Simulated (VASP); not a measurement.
```xyz
17
Lattice="5.3549 0.0000 0.0000 2.6775 4.6375 0.0000 0.0000 0.0000 21.0582" Properties=species:S:1:pos:R:3 pbc="T T T"
Zn     0.0000     1.5458     6.8801
Zn     2.6775     1.5458     6.8801
Zn     1.3387     3.8646     6.8801
Zn     4.0162     3.8646     6.8801
Zn     0.0000     0.0000     9.3128
Zn     2.6775     0.0000     9.3128
Zn     1.3387     2.3187     9.3128
Zn     4.0162     2.3187     9.3128
Zn     0.0000     1.5458    11.7454
Zn     2.6775     1.5458    11.7454
Zn     1.3387     3.8646    11.7454
Zn     4.0162     3.8646    11.7454
Zn     0.0000     0.0000    14.1780
Zn     2.6775     0.0000    14.1780
Zn     1.3387     2.3187    14.1780
Zn     4.0162     2.3187    14.1780
C      2.6775     1.5458    15.3457
```

All values below come from PBE GGA, VASP's PBE PAW potentials (set 64) (plane waves; VASP 6.6.1). Numerical set-up: PREC = Normal, EDIFF = 1E-5, 400 eV cut-off, 6×6×1 Γ-centred mesh, first-order Methfessel-Paxton smearing of 0.10 eV, potentials Zn C.

The cell is held fixed and only the ions move. The run is not spin-polarised.

Q: The ions are relaxed. What does this cell relax into?

A: 
```xyz
17
Lattice="5.3549 0.0000 0.0000 2.6775 4.6375 0.0000 0.0000 0.0000 21.0582" Properties=species:S:1:pos:R:3 pbc="T T T"
Zn     5.3549     1.5400     6.8039
Zn     2.6775     1.5458     6.6720
Zn     6.6987     3.8675     6.8039
Zn     4.0112     3.8675     6.8039
Zn     0.0000     0.0000     9.2946
Zn     2.6775     0.0043     9.2336
Zn     1.3425     2.3166     9.2336
Zn     4.0124     2.3166     9.2336
Zn     5.3549     1.5638    11.6580
Zn     2.6775     1.5458    12.0481
Zn     6.6781     3.8556    11.6580
Zn     4.0317     3.8556    11.6580
Zn     0.0000     0.0000    13.9130
Zn     5.3549     4.5185    14.4570
Zn     6.5906     2.3782    14.4570
Zn     4.1192     2.3782    14.4570
C      2.6775     1.5458    15.4257
```

Q: How much energy does the relaxation gain?

A: The energy (σ→0) changes by -18.5 meV/atom, in 31 ionic steps. The first 25 are listed here.

```tsv
step	E(σ→0) (eV)	max force (eV/Å)	pressure (GPa)	volume (Å³)
1	-21.7510	1.166	-0.16	522.94
2	-21.8671	0.524	-0.50	522.94
3	-21.8687	0.636	-0.54	522.94
4	-21.9063	0.451	-0.45	522.94
5	-21.9461	0.214	-0.33	522.94
6	-21.9492	0.224	-0.24	522.94
7	-21.9626	0.306	-0.19	522.94
8	-21.9631	0.372	-0.15	522.94
9	-21.9732	0.335	-0.16	522.94
10	-21.9956	0.228	-0.26	522.94
11	-22.0029	0.381	-0.36	522.94
12	-22.0058	0.284	-0.31	522.94
13	-22.0247	0.185	-0.39	522.94
14	-22.0404	0.277	-0.57	522.94
15	-22.0473	0.189	-0.51	522.94
16	-22.0492	0.095	-0.49	522.94
17	-22.0530	0.068	-0.47	522.94
18	-22.0557	0.051	-0.45	522.94
19	-22.0578	0.060	-0.44	522.94
20	-22.0591	0.119	-0.55	522.94
21	-22.0592	0.086	-0.54	522.94
22	-22.0607	0.054	-0.55	522.94
23	-22.0613	0.042	-0.55	522.94
24	-22.0616	0.060	-0.52	522.94
25	-22.0616	0.050	-0.55	522.94
```

The cell is a thin slab with vacuum, built from Zn (hcp): (001) face, C adsorbed.
